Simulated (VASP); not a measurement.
Input:

```
CdS
1.0
    2.09804    -3.63390     0.00000
    2.09804     3.63390     0.00000
    0.00000     0.00000     6.81490
Cd S
2 2
Direct
  0.66667   0.33333   0.50000
  0.36085   0.63915   0.00000
  0.66667   0.33333   0.87700
  0.33333   0.66667   0.37700
```

Method: PBE GGA, VASP's PBE PAW potentials (set 64) (plane waves; VASP). Run with 480 eV cut-off, 6×6×4 Γ-centred mesh, Gaussian smearing of 0.050 eV, potentials Cd S.

Predict the energy per atom (σ→0), largest force, band gap (on the k-mesh) with the smallest direct gap where there is one.

```json
{
  "band gap (on the k-mesh)": "1.11 eV",
  "smallest direct gap (on the k-mesh)": "1.11 eV",
  "energy per atom (σ→0)": "-3.046 eV/atom",
  "largest_force": "1.275 eV/Å"
}
```

Total energies compare only between runs with the same potentials, cut-off and functional.

The compound is CdS in the wurtzite structure. This cell was strained or had an atom moved on purpose.
